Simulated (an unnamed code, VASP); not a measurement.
# Cross-check of Fe (Fe wire along [111], 24 atoms a period) between VASP and the unnamed code, part 3 of 3

Wanted: the spread between two codes on one cell, functional and k mesh. Of the first pair: The structure shown is the start of the unnamed-code relaxation below; VASP solves that cell, so the two are compared at the walk's first step.

VASP 6.6.1 and the unnamed code.

So far. Step 4 (Comparison): The forces differ by 10 meV/Å r.m.s., which is 6.3 % of the r.m.s. force of 0.160 eV/Å (both taken over all components). Moments aren't recorded for both runs of this pair, so they may hold unlike magnetic states. Step 5 (unnamed code: relaxation, PBE): This is the run of step 2 again, met here at its other cell.

## (6) VASP: single point, PBE, cell relaxed in part, pair 2

Level of this step: PBE, spin-polarised from a ferromagnetic start; plane waves and PAW (Fe) (VASP).

The same cell, functional, mesh and smearing now go to VASP, with its own data sets.

INCAR

```
SYSTEM = Fe
PREC = Accurate
ENCUT = 600
EDIFF = 1E-06
NELM = 200
ISMEAR = -1
SIGMA = 0.05
LREAL = .FALSE.
ALGO = Normal
GGA = PE
NBANDS = 167
ISPIN = 2
MAGMOM = 2.67 2.18 2.65 2.36 2.69 2.69 2.39 2.69 2.33 2.33 2.69 2.39 2.69 2.69 2.36 2.37 2.65 2.18 2.65 2.67 2.67 2.67 2.65 2.37
LASPH = .TRUE.
LMAXMIX = 4
LORBIT = 11
LWAVE = .FALSE.
LCHARG = .FALSE.
ISIF = 2
GGA_COMPAT = .FALSE.
KPAR = 4
```

POSCAR

```
Fe
1.0
   16.8060000000      0.0000000000      0.0000000000
    0.0000000000     17.1980000000      0.0000000000
    0.0000000000      0.0000000000      2.4458051841
Fe
24
Direct
    0.3220690154      0.2645889391      0.0079590677
    0.4417659360      0.4671856029      0.0043645842
    0.5608456843      0.2632811385      0.0119130941
    0.6779637464      0.4656578808      0.9844684264
    0.7930084197      0.6653252170      0.0275237825
    0.2060461826      0.5995731191      0.3795309295
    0.3226126428      0.3999593056      0.3342594837
    0.4413774496      0.2014292483      0.3788718208
    0.4398475698      0.6017657486      0.3336409018
    0.5601263059      0.3982342514      0.3330257647
    0.5585964261      0.7985707517      0.2877948457
    0.6773612329      0.6000406944      0.3324071828
    0.7939276930      0.4004268809      0.2871357370
    0.2069654559      0.3346747830      0.6391428840
    0.3220101292      0.5343421192      0.6821982402
    0.4414555240      0.3322598188      0.6817893677
    0.4391281914      0.7367188615      0.6547535724
    0.5582079397      0.5328143971      0.6623020824
    0.6793166152      0.3301645735      0.6538274105
    0.6779048603      0.7354110609      0.6587075989
    0.7977004325      0.5329264719      0.6584708855
    0.2022734432      0.4670735281      0.0081957811
    0.3206572604      0.6698354265      0.0128392561
    0.5585183516      0.6677401812      0.9848772989
```

KPOINTS

```
Automatic mesh
0
Gamma
1 1 33
0 0 0
```

The projector-augmented-wave data sets are Fe (PBE family, release 64).

Command:

```sh
$ mpirun -np 4 vasp_std
```

The log of the run:

```text
[banner, memory and clock lines left out]
running    4 mpi-ranks, on    1 nodes
[...]
[... a notice as in an earlier step ...]

 LDA part: xc-table for (Slater+PW92), standard interpolation
 POSCAR, INCAR and KPOINTS ok, starting setup
[...]
entering main loop
       N       E                     dE             d eps       ncg     rms          rms(c)
DAV:   1     0.173547379965E+04    0.17355E+04   -0.82487E+04 11412   0.129E+03
DAV:   2    -0.496765307140E+02   -0.17852E+04   -0.16386E+04 11356   0.300E+02
DAV:   3    -0.199662782351E+03   -0.14999E+03   -0.12427E+03 11672   0.128E+02
DAV:   4    -0.205201093024E+03   -0.55383E+01   -0.54305E+01 12528   0.272E+01
[...]
DAV:  45    -0.183164760454E+03   -0.27429E-04   -0.11065E-06  8682   0.262E-03    0.138E-03
DAV:  46    -0.183164766600E+03   -0.61453E-05   -0.28705E-07  8012   0.147E-03    0.104E-03
DAV:  47    -0.183164767308E+03   -0.70848E-06   -0.49811E-08  7403   0.688E-04
   1 F= -.18316477E+03 E0= -.18305483E+03  d E =-.219868E+00  mag=    62.0796
```

Parts of OUTCAR (step 6):

```text
  Total       -0.1554695     -0.0519816      0.0968795      0.0268243      0.0143864      0.0448856
  in kB       -0.3523640     -0.1178137      0.2195726      0.0607960      0.0326061      0.1017311
  external PRESSURE =      -0.0835350 kB  Pullay stress =       0.0000000 kB

 POSITION                                       TOTAL-FORCE (eV/Angst)
 -----------------------------------------------------------------------------------
      5.41269      4.55040      0.01947         0.004064      0.002788     -0.000108
      7.42432      8.03466      0.01067        -0.007820     -0.004280      0.002242
      9.42557      4.52791      0.02914        -0.003925      0.001473     -0.000063
     11.39386      8.00838      2.40782         0.031504     -0.012005      0.005327
     13.32730     11.44226      0.06732        -0.010232     -0.006512     -0.002767
      3.46281     10.31146      0.92826         0.008286     -0.008214     -0.006193
      5.42183      6.87850      0.81753        -0.025384     -0.014903      0.006908
      7.41779      3.46418      0.92665        -0.002657      0.012086     -0.006257
      7.39208     10.34917      0.81602        -0.013356      0.024187      0.000052
      9.41348      6.84883      0.81452         0.013356     -0.024187     -0.000052
      9.38777     13.73382      0.70389         0.002657     -0.012086      0.006257
     11.38373     10.31950      0.81300         0.025384      0.014903     -0.006908
     13.34275      6.88654      0.70228        -0.008286      0.008214      0.006193
      3.47826      5.75574      1.56322         0.010232      0.006512      0.002767
[...]
-----------------------------------------------------------------------------------
    total drift:                               -0.000032      0.000024     -0.000513

  FREE ENERGIE OF THE ION-ELECTRON SYSTEM (eV)
  ---------------------------------------------------
  free  energy   TOTEN  =      -183.1647673082 eV

  energy  without entropy=     -182.9448991729  energy(sigma->0) =     -183.05483324

 magnetization (x)
# of ion       s       p       d       tot
------------------------------------------
    1       -0.004  -0.021   2.694   2.669
    2       -0.013  -0.057   2.250   2.180
    3       -0.005  -0.022   2.670   2.644
    4       -0.016  -0.059   2.424   2.350
    5        0.006   0.015   2.709   2.730
    6        0.006   0.016   2.707   2.729
    7       -0.015  -0.059   2.444   2.370
    8        0.006   0.016   2.709   2.731
    9       -0.015  -0.057   2.386   2.313
   10       -0.015  -0.057   2.386   2.313
   11        0.006   0.016   2.709   2.731
   12       -0.015  -0.059   2.444   2.370
   13        0.006   0.016   2.707   2.729
[...]
--------------------------------------------------
tot         -0.146  -0.658  61.566  60.763

[... 1 part as in an earlier step ...]

[... 2 further parts left out ...]
[key lines of the parts left out:]
E-fermi :  -0.2080
```

## (7) Comparison

What differs besides the data sets and the points named for the pairs above, as far as they apply: the data sets hold 384 valence electrons in the unnamed code (on its PAW soft_1 files) and 192 in VASP; the cutoff is 420 eV in the unnamed code and 600 eV in VASP; the unnamed code's pressure holds a Pulay correction, VASP's none; site moments are counted in spheres of each program's own size. Total energies have different zeros and are not compared.

Both answers:

```tsv
quantity	unnamed code	VASP	difference
pressure (GPa)	-0.01	-0.01	0.00
total moment (μB)	61.74	62.08	-0.34
moment on Fe8 (μB)	2.69	2.73	-0.04
moment on Fe11 (μB)	2.69	2.73	-0.04
moment on Fe14 (μB)	2.69	2.73	-0.04
moment on Fe5 (μB)	2.69	2.73	-0.04
moment on Fe6 (μB)	2.69	2.73	-0.04
moment on Fe13 (μB)	2.69	2.73	-0.04
moment on Fe1 (μB)	2.67	2.67	0.00
moment on Fe20 (μB)	2.67	2.67	0.00
```

The largest component of a force difference here is 31 meV/Å.

## (8) Results

* r.m.s. force difference (single point, PBE, start cell, pair 1): 10 meV/Å
* difference in total moment (single point, PBE, cell relaxed in part, pair 2): -0.34 μB
* r.m.s. force difference (single point, PBE, cell relaxed in part, pair 2): 11 meV/Å

In words: The r.m.s. force difference is 11 meV/Å (single point, PBE, cell relaxed in part, pair 2), within the 12 meV/Å picked in this series as the mark of a large difference. The data sets hold unlike numbers of valence electrons (384 in the unnamed code and 192 in VASP), so part of the differences may come from the potentials. Such differences can come from data sets, numerical settings and the points named under the comparisons, not from the functional's error against experiment.

[Lines on the potential files, build, host, timing and source positions are cut from VASP's logs without a mark.]

[Logs are printed without paths, hosts, clocks, repeated set-up lines and the standing remarks that a program may print on its own settings, such as how far it seeks lower states.]

[Hosts, paths, dates, database ids (printed as entryN), source tags and the programs' standing remarks are cut or masked in the printed files.]

[VASP runs that did not converge can be left out without a line of their own.]
